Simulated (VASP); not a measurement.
**GePt: accuracy against cost in the speed settings and smearing**

How sensitive are energy, pressure and forces of GePt to the speed settings and smearing? The series runs use LDA. The speed settings tried: KPAR = 1, NCORE = 1; KPAR = 1, NCORE = 2; KPAR = 1, NCORE = 8; KPAR = 2, NCORE = 1; KPAR = 2, NCORE = 4; KPAR = 8, NCORE = 1; LREAL = Auto; NSIM = 1; NSIM = 8; ALGO = Fast; ISYM = 0; PREC = Normal; LPLANE = .FALSE.. The smearing tried: ISMEAR = -1, SIGMA = 0.01; ISMEAR = -1, SIGMA = 0.05; ISMEAR = -1, SIGMA = 0.1; ISMEAR = -1, SIGMA = 0.2; ISMEAR = -1, SIGMA = 0.5; ISMEAR = 1, SIGMA = 0.01; ISMEAR = 1, SIGMA = 0.05; ISMEAR = 1, SIGMA = 0.1; ISMEAR = 1, SIGMA = 0.2; ISMEAR = 1, SIGMA = 0.5; ISMEAR = -5. The start is a cell from a database of measured crystal structures.

Method: LDA; plane waves and PAW (Ge_d, Pt), in VASP 6.6.1.

**1. Set-up**

Symmetry: Pnma, No. 62, orthorhombic system. Conventional cell: a = 5.719 Å, b = 3.697 Å, c = 6.084 Å, α = 90.00°, β = 90.00°, γ = 90.00°. Nearest to Ge lie 6 Pt at 2.48 to 2.65 Å. Pt has 6 Ge at 2.48 to 2.65 Å nearest. Farther neighbours are not listed.

As a file:

```
Ge Pt
1.0
     5.71900    0.00000    0.00000
     0.00000    3.69700    0.00000
     0.00000    0.00000    6.08400
Ge Pt
4 4
Direct
  0.18500 0.25000 0.59000
  0.31500 0.75000 0.09000
  0.68500 0.25000 0.91000
  0.81500 0.75000 0.41000
  0.99950 0.25000 0.19080
  0.50050 0.75000 0.69080
  0.49950 0.25000 0.30920
  0.00050 0.75000 0.80920
```

**2. Speed settings: KPAR = 1, NCORE = 1**

KPAR splits the ranks over k-points and NCORE shares a band among ranks; these and NSIM or LPLANE change the time, not the physics, while LREAL, PREC, ALGO and ISYM can move both. LDA, the lowest rung, knows the local density alone.

Input file INCAR:

```
SYSTEM = GePt
PREC = Accurate
ENCUT = 410
EDIFF = 1E-06
NELM = 100
ISMEAR = -1
SIGMA = 0.05
LREAL = .FALSE.
ALGO = Normal
GGA = CA
NBANDS = 59
LASPH = .TRUE.
LORBIT = 11
LWAVE = .FALSE.
LCHARG = .FALSE.
KPAR = 1
NCORE = 1
ISIF = 2
```

Input file POSCAR:

```
GePt
1.0
    5.7190000000      0.0000000000      0.0000000000
    0.0000000000      3.6970000000      0.0000000000
    0.0000000000      0.0000000000      6.0840000000
Ge Pt
4 4
Direct
    0.1850000000      0.2500000000      0.5900000000
    0.3150000000      0.7500000000      0.0900000000
    0.6850000000      0.2500000000      0.9100000000
    0.8150000000      0.7500000000      0.4100000000
    0.9995000000      0.2500000000      0.1908000000
    0.5005000000      0.7500000000      0.6908000000
    0.4995000000      0.2500000000      0.3092000000
    0.0005000000      0.7500000000      0.8092000000
```

Input file KPOINTS:

```
Automatic mesh
0
Gamma
4 5 3
0 0 0
```

PAW data sets: Ge_d and Pt (PBE family, release 64).

Command:

```sh
$ mpirun -np 8 vasp_std
```

The log of the run:

```text
[banner, memory and clock lines left out]
running    8 mpi-ranks, on    1 nodes
 distrk:  each k-point on    8 cores,    1 groups
 distr:  one band on    1 cores,    8 groups

 POSCAR found type information on POSCAR GePt
 POSCAR found :  2 types and       8 ions
|                                                                             |
|           W    W    AA    RRRRR   N    N  II  N    N   GGGG   !!!           |
|           W    W   A  A   R    R  NN   N  II  NN   N  G    G  !!!           |
|           W    W  A    A  R    R  N N  N  II  N N  N  G       !!!           |
|           W WW W  AAAAAA  RRRRR   N  N N  II  N  N N  G  GGG   !            |
|           WW  WW  A    A  R   R   N   NN  II  N   NN  G    G                |
|           W    W  A    A  R    R  N    N  II  N    N   GGGG   !!!           |
|                                                                             |
|     For optimal performance we recommend to set                             |
|       NCORE = 2 up to number-of-cores-per-socket                            |
|     NCORE specifies how many cores store one orbital (NPAR=cpu/NCORE).      |
|     This setting can greatly improve the performance of VASP for DFT.       |
|     The default, NCORE=1 might be grossly inefficient on modern             |
|     multi-core architectures or massively parallel machines. Do your        |
|     Unfortunately you need to use the default for GW and RPA                |
|     calculations (for HF NCORE is supported but not extensively tested      |
|     yet).                                                                   |
|                                                                             |

|                                                                             |
|               ----> ADVICE to this user running VASP <----                  |
|                                                                             |
|     You enforced a specific xc type in the INCAR file but a different       |
|     [... a line on the potential file left out ...]
|     I HOPE YOU KNOW WHAT YOU ARE DOING!                                     |
|                                                                             |

 LDA part: xc-table for (Slater(with rela. corr.)+CA(PZ))
 , standard interpolation
|                                                                             |
|           W    W    AA    RRRRR   N    N  II  N    N   GGGG   !!!           |
|           W    W   A  A   R    R  NN   N  II  NN   N  G    G  !!!           |
|           W    W  A    A  R    R  N N  N  II  N N  N  G       !!!           |
|           W WW W  AAAAAA  RRRRR   N  N N  II  N  N N  G  GGG   !            |
|           WW  WW  A    A  R   R   N   NN  II  N   NN  G    G                |
|           W    W  A    A  R    R  N    N  II  N    N   GGGG   !!!           |
|                                                                             |
|     The number of bands has been changed from the values supplied in        |
|     The orbitals not found in the WAVECAR file will be initialized with     |
|     random numbers, which is usually adequate. For correlated               |
|     calculations, however, you should redo the groundstate calculation.     |
|     I found NBANDS = 59. Now, NBANDS = 64.                                  |
|                                                                             |

 POSCAR, INCAR and KPOINTS ok, starting setup
 FFT: planning ... GRIDC
 FFT: planning ... GRID_SOFT
 FFT: planning ... GRID
 WAVECAR not read
 entering main loop
       N       E                     dE             d eps       ncg     rms          rms(c)
DAV:   1     0.108732310401E+04    0.10873E+04   -0.34708E+04  3208   0.338E+03
DAV:   2     0.150863730248E+03   -0.93646E+03   -0.87530E+03  2304   0.954E+02
DAV:   3    -0.437616249647E+02   -0.19463E+03   -0.18460E+03  2448   0.213E+02
DAV:   4    -0.574108408138E+02   -0.13649E+02   -0.13415E+02  2736   0.664E+01
DAV:   5    -0.577647961217E+02   -0.35396E+00   -0.35355E+00  2496   0.113E+01    0.239E+01
DAV:   6    -0.553828671842E+02    0.23819E+01   -0.77467E+00  2824   0.135E+01    0.978E+00
DAV:   7    -0.551018140396E+02    0.28105E+00   -0.66956E-01  3096   0.731E+00    0.533E+00
DAV:   8    -0.550260948599E+02    0.75719E-01   -0.15356E-01  2968   0.202E+00    0.744E-01
DAV:   9    -0.550237187848E+02    0.23761E-02   -0.14774E-02  2976   0.114E+00    0.366E-01
DAV:  10    -0.550230302973E+02    0.68849E-03   -0.32921E-03  3152   0.539E-01    0.720E-02
DAV:  11    -0.550230065644E+02    0.23733E-04   -0.24986E-04  2528   0.115E-01    0.262E-02
DAV:  12    -0.550230061700E+02    0.39439E-06   -0.20555E-05  3112   0.409E-02    0.784E-03
DAV:  13    -0.550230059352E+02    0.23479E-06   -0.11023E-06  1552   0.638E-03
   1 F= -.55023006E+02 E0= -.55012068E+02  d E =-.218766E-01
```

The job ended after 11 s (8 MPI ranks of AMD EPYC 7R43, shared host; peak memory 0.81 GiB; 86 s of CPU time).

The logs omit lines about the potential files and the build; timing stands in the text.

OUTCAR, selected parts (step 2):

```text
ion  position               nearest neighbor table
   1  0.185  0.250  0.590-   7 2.48   8 2.51   8 2.51   5 2.65   6 2.65   6 2.65
   2  0.315  0.750  0.090-   8 2.48   7 2.51   7 2.51   6 2.65   5 2.65   5 2.65
   3  0.685  0.250  0.910-   5 2.48   6 2.51   6 2.51   7 2.65   8 2.65   8 2.65
   4  0.815  0.750  0.410-   6 2.48   5 2.51   5 2.51   8 2.65   7 2.65   7 2.65
   5  0.999  0.250  0.191-   3 2.48   4 2.51   4 2.51   1 2.65   2 2.65   2 2.65   7 2.95   7 2.95
                             8 2.97   8 2.97
   6  0.501  0.750  0.691-   4 2.48   3 2.51   3 2.51   2 2.65   1 2.65   1 2.65   8 2.95   8 2.95
                             7 2.97   7 2.97
   7  0.499  0.250  0.309-   1 2.48   2 2.51   2 2.51   3 2.65   4 2.65   4 2.65   5 2.95   5 2.95
                             6 2.97   6 2.97
   8  0.001  0.750  0.809-   2 2.48   1 2.51   1 2.51   4 2.65   3 2.65   3 2.65   6 2.95   6 2.95
                             5 2.97   5 2.97

  LATTYP: Found a simple orthorhombic cell.
 ALAT       =     3.6970000000
 B/A-ratio  =     1.5469299432
 C/A-ratio  =     1.6456586421

 Subroutine GETGRP returns: Found  8 space group operations
 (whereof  2 operations were pure point group operations)

The static configuration has the point symmetry S_2 .
 The point group associated with its full space group is D_2h.

 Found     18 irreducible k-points:

   k-points           NKPTS =     18   k-points in BZ     NKDIM =     18   number of bands    NBANDS=     64

   dimension x,y,z NGX =    40 NGY =   24 NGZ =   40
   dimension x,y,z NGXF=    80 NGYF=   48 NGZF=   80

   ENCUT  =  410.0 eV  30.13 Ry    5.49 a.u.   9.44  6.10 10.04*2*pi/ulx,y,z

   NELECT =      96.0000    total number of electrons

 k-points in reciprocal lattice and weights: Automatic mesh
   0.00000000  0.00000000  0.00000000       0.017
   0.25000000  0.00000000  0.00000000       0.033
   0.50000000  0.00000000  0.00000000       0.017
   0.00000000  0.20000000  0.00000000       0.033
   0.25000000  0.20000000  0.00000000       0.067
   0.50000000  0.20000000  0.00000000       0.033
   0.00000000  0.40000000  0.00000000       0.033
   0.25000000  0.40000000  0.00000000       0.067
   0.50000000  0.40000000  0.00000000       0.033
[...]
0.25000000  0.40000000  0.33333333       0.133
   0.50000000  0.40000000  0.33333333       0.067

 average (electrostatic) potential at core
       1 -69.5385       2 -69.5385       3 -69.5385       4 -69.5385       5 -64.9743
       6 -64.9743       7 -64.9743       8 -64.9743

 E-fermi :   9.5615

 k-point     1 :       0.0000    0.0000    0.0000
  band No.  band energies     occupation
    ...
     44       6.8363      2.00000
     45       7.0616      2.00000
     46       8.0197      2.00000
     47       8.1308      2.00000
     48       8.5746      2.00000
     49      10.1895      0.00001
     50      10.4685      0.00000
     51      12.5373      0.00000
     52      12.7355      0.00000
     53      12.9425      0.00000
    ...

 k-point     2 :       0.2500    0.0000    0.0000
  band No.  band energies     occupation
    ...
     44       6.9069      2.00000
     45       6.9135      2.00000
     46       7.6831      2.00000
     47       8.6985      2.00000
     48       9.0353      1.99995
     49      10.6657      0.00000
     50      11.2598      0.00000
     51      11.8124      0.00000
     52      12.3041      0.00000
     53      12.6066      0.00000
    ...

 k-point     3 :       0.5000    0.0000    0.0000
  band No.  band energies     occupation
    ...
     44       6.8657      2.00000
     45       7.0778      2.00000
     46       7.0778      2.00000
     47       9.5602      1.01354
     48       9.5602      1.01354
     49      10.8491      0.00000
     50      10.8491      0.00000
     51      11.8023      0.00000
     52      11.8023      0.00000
     53      13.5774      0.00000
    ...

  Total       -1.5282364     -1.2966965     -1.4464408     -0.0000000      0.0000000      0.0000000
  in kB      -19.0345394    -16.1506555    -18.0157565     -0.0000000      0.0000000      0.0000000
  external PRESSURE =     -17.7336505 kB  Pullay stress =       0.0000000 kB

  energy-cutoff  :      410.00
  volume of cell :      128.63
      direct lattice vectors                 reciprocal lattice vectors
     5.719000000  0.000000000  0.000000000     0.174855744  0.000000000  0.000000000
     0.000000000  3.697000000  0.000000000     0.000000000  0.270489586  0.000000000
     0.000000000  0.000000000  6.084000000     0.000000000  0.000000000  0.164365549

 POSITION                                       TOTAL-FORCE (eV/Angst)
 -----------------------------------------------------------------------------------
      1.05802      0.92425      3.58956         0.042459     -0.000000     -0.097954
      1.80148      2.77275      0.54756        -0.042459      0.000000     -0.097954
      3.91752      0.92425      5.53644         0.042459     -0.000000      0.097954
      4.66098      2.77275      2.49444        -0.042459      0.000000      0.097954
      5.71614      0.92425      1.16083        -0.016931     -0.000000      0.057795
      2.86236      2.77275      4.20283         0.016931     -0.000000      0.057795
      2.85664      0.92425      1.88117        -0.016931      0.000000     -0.057795
      0.00286      2.77275      4.92317         0.016931      0.000000     -0.057795
 -----------------------------------------------------------------------------------
    total drift:                                0.000000     -0.000000      0.000000

  FREE ENERGIE OF THE ION-ELECTRON SYSTEM (eV)
  ---------------------------------------------------
  free  energy   TOTEN  =       -55.0230059352 eV

  energy  without entropy=      -55.0011293415  energy(sigma->0) =      -55.01206764

 total charge
# of ion       s       p       d       tot
------------------------------------------
    1        1.123   1.151  10.104  12.378
    2        1.123   1.151  10.104  12.378
    3        1.123   1.151  10.104  12.378
    4        1.123   1.151  10.104  12.378
    5        0.654   0.626   8.194   9.474
    6        0.654   0.626   8.194   9.474
    7        0.654   0.626   8.194   9.474
    8        0.654   0.626   8.194   9.474
--------------------------------------------------
tot          7.109   7.106  73.192  87.408

[... 3 further parts left out ...]
```

The k-mesh is coarse for a metal. The PAW data sets were made with PBE, though LDA sets exist; this is a small mismatch.

This step gave:

```yaml
scf_cycles: 13
electrons: 96
bands: 64
irreducible_k_points: 18
symmetry_operations: 8
free_energy_toten: -55.0230 eV
energy_at_zero_smearing: -55.0121 eV
fermi_energy: 9.562 eV
pressure: -1.773 GPa
metallic: yes
```

The series starts at -6.8765 eV an atom and -1.77 GPa, after 13 cycles in 11 s.

**3. Speed settings: KPAR = 1, NCORE = 2**

Edit INCAR of step 2 so:

```diff
@@ -16,3 +16,3 @@
 KPAR = 1
-NCORE = 1
+NCORE = 2
 ISIF = 2
```

POSCAR is that of step 2.

KPOINTS is that of step 2.

Command:

```sh
$ mpirun -np 8 vasp_std
```

The log of the run:

```text
[banner, memory and clock lines left out]
running    8 mpi-ranks, on    1 nodes
[...]
[... a notice as in an earlier step ...]

 LDA part: xc-table for (Slater(with rela. corr.)+CA(PZ))
 , standard interpolation
|                                                                             |
|           W    W    AA    RRRRR   N    N  II  N    N   GGGG   !!!           |
|           W    W   A  A   R    R  NN   N  II  NN   N  G    G  !!!           |
|           W    W  A    A  R    R  N N  N  II  N N  N  G       !!!           |
|           W WW W  AAAAAA  RRRRR   N  N N  II  N  N N  G  GGG   !            |
|           WW  WW  A    A  R   R   N   NN  II  N   NN  G    G                |
|           W    W  A    A  R    R  N    N  II  N    N   GGGG   !!!           |
|                                                                             |
|     The number of bands has been changed from the values supplied in        |
|     The orbitals not found in the WAVECAR file will be initialized with     |
|     random numbers, which is usually adequate. For correlated               |
|     calculations, however, you should redo the groundstate calculation.     |
|     I found NBANDS = 59. Now, NBANDS = 60.                                  |
|                                                                             |

 POSCAR, INCAR and KPOINTS ok, starting setup
[...]
entering main loop
       N       E                     dE             d eps       ncg     rms          rms(c)
DAV:   1     0.108227695172E+04    0.10823E+04   -0.35660E+04  2948   0.361E+03
DAV:   2     0.149369721510E+03   -0.93291E+03   -0.88441E+03  2160   0.945E+02
DAV:   3    -0.433734951628E+02   -0.19274E+03   -0.18066E+03  2332   0.218E+02
DAV:   4    -0.573732601280E+02   -0.14000E+02   -0.13643E+02  2584   0.686E+01
[...]
DAV:  11    -0.550230058503E+02    0.38248E-04   -0.31225E-04  2420   0.123E-01    0.280E-02
DAV:  12    -0.550230063614E+02   -0.51109E-06   -0.27485E-05  2800   0.460E-02    0.104E-02
DAV:  13    -0.550230059376E+02    0.42377E-06   -0.13906E-06  1408   0.850E-03
   1 F= -.55023006E+02 E0= -.55012068E+02  d E =-.218761E-01
```

It took 9.6 s on 8 MPI ranks; peak memory 0.76 GiB; 72 s of CPU time.

Parts of OUTCAR (step 3):

```text
  Total       -1.5242703     -1.2920686     -1.4426435      0.0000000      0.0000000      0.0000000
  in kB      -18.9851404    -16.0930145    -17.9684602      0.0000000      0.0000000      0.0000000
  external PRESSURE =     -17.6822050 kB  Pullay stress =       0.0000000 kB

 POSITION                                       TOTAL-FORCE (eV/Angst)
 -----------------------------------------------------------------------------------
      1.05802      0.92425      3.58956         0.042480     -0.000000     -0.097950
      1.80148      2.77275      0.54756        -0.042480     -0.000000     -0.097950
      3.91752      0.92425      5.53644         0.042480      0.000000      0.097950
      4.66098      2.77275      2.49444        -0.042480      0.000000      0.097950
      5.71614      0.92425      1.16083        -0.017153      0.000000      0.057927
      2.86236      2.77275      4.20283         0.017153      0.000000      0.057927
      2.85664      0.92425      1.88117        -0.017153      0.000000     -0.057927
      0.00286      2.77275      4.92317         0.017153      0.000000     -0.057927
 -----------------------------------------------------------------------------------
    total drift:                                0.000000     -0.000000      0.000000

  FREE ENERGIE OF THE ION-ELECTRON SYSTEM (eV)
  ---------------------------------------------------
  free  energy   TOTEN  =       -55.0230059376 eV

  energy  without entropy=      -55.0011298321  energy(sigma->0) =      -55.01206788

[... 1 part as in an earlier step ...]

[... 2 further parts left out ...]
[key lines of the parts left out:]
E-fermi :   9.5615
```

Against the first of the series the energy stays within 0.01 meV an atom; the pressure moves by +0.01 GPa, after 13 cycles in 9.6 s.

**4. Speed settings: KPAR = 1, NCORE = 8**

Edit INCAR of step 3 so:

```diff
@@ -16,3 +16,3 @@
 KPAR = 1
-NCORE = 2
+NCORE = 8
 ISIF = 2
```

POSCAR is that of step 3.

KPOINTS is that of step 3.

Command:

```sh
$ mpirun -np 8 vasp_std
```

The log of the run:

```text
[banner, memory and clock lines left out]
running    8 mpi-ranks, on    1 nodes
[...]
[... a notice as in an earlier step ...]

 [... a notice as in an earlier step ...]

 LDA part: xc-table for (Slater(with rela. corr.)+CA(PZ))
 , standard interpolation
 POSCAR, INCAR and KPOINTS ok, starting setup
[...]
entering main loop
       N       E                     dE             d eps       ncg     rms          rms(c)
DAV:   1     0.110383039862E+04    0.11038E+04   -0.35767E+04  2850   0.367E+03
DAV:   2     0.153762811831E+03   -0.95007E+03   -0.90531E+03  2124   0.974E+02
DAV:   3    -0.417276359990E+02   -0.19549E+03   -0.18366E+03  2252   0.223E+02
DAV:   4    -0.572923523974E+02   -0.15565E+02   -0.14959E+02  2557   0.719E+01
[...]
DAV:  11    -0.550230057093E+02    0.40122E-04   -0.32721E-04  2401   0.126E-01    0.282E-02
DAV:  12    -0.550230064037E+02   -0.69439E-06   -0.29286E-05  2762   0.476E-02    0.107E-02
DAV:  13    -0.550230059353E+02    0.46841E-06   -0.15219E-06  1446   0.956E-03
   1 F= -.55023006E+02 E0= -.55012068E+02  d E =-.218760E-01
```

Wall time 11 s (8 MPI ranks); peak memory 0.68 GiB; 81 s of CPU time.

From OUTCAR (step 4):

```text
  Total       -1.5248143     -1.2923262     -1.4429373     -0.0000000      0.0000000      0.0000000
  in kB      -18.9919158    -16.0962231    -17.9721191     -0.0000000      0.0000000      0.0000000
  external PRESSURE =     -17.6867527 kB  Pullay stress =       0.0000000 kB

 POSITION                                       TOTAL-FORCE (eV/Angst)
 -----------------------------------------------------------------------------------
      1.05802      0.92425      3.58956         0.042500      0.000000     -0.097956
      1.80148      2.77275      0.54756        -0.042500     -0.000000     -0.097956
      3.91752      0.92425      5.53644         0.042500      0.000000      0.097956
      4.66098      2.77275      2.49444        -0.042500     -0.000000      0.097956
      5.71614      0.92425      1.16083        -0.017205      0.000000      0.057949
      2.86236      2.77275      4.20283         0.017205      0.000000      0.057949
      2.85664      0.92425      1.88117        -0.017205      0.000000     -0.057949
      0.00286      2.77275      4.92317         0.017205      0.000000     -0.057949
 -----------------------------------------------------------------------------------
    total drift:                                0.000000     -0.000000      0.000000

  FREE ENERGIE OF THE ION-ELECTRON SYSTEM (eV)
  ---------------------------------------------------
  free  energy   TOTEN  =       -55.0230059353 eV

  energy  without entropy=      -55.0011298923  energy(sigma->0) =      -55.01206791

[... 1 part as in an earlier step ...]

[... 2 further parts left out ...]
[key lines of the parts left out:]
E-fermi :   9.5615
```

Against the first of the series the energy stays within 0.01 meV an atom and the pressure within 0.01 GPa, after 13 cycles in 11 s.

[end of part 1 of 5]

[Lines on the potential files, build, host, timing and source positions are cut from VASP's logs without a mark.]

[Logs are printed without paths, hosts, clocks, repeated set-up lines and the standing remarks that a program may print on its own settings, such as how far it seeks lower states.]

[Hosts, paths, dates, database ids (printed as entryN), source tags and the programs' standing remarks are cut or masked in the printed files.]

[A measured line is paired with the nearest computed mode of its activity, which favours agreement.]

[In band tables of VASP the shares of atoms and orbitals are scaled to a sum of 1 inside the atoms' spheres.]
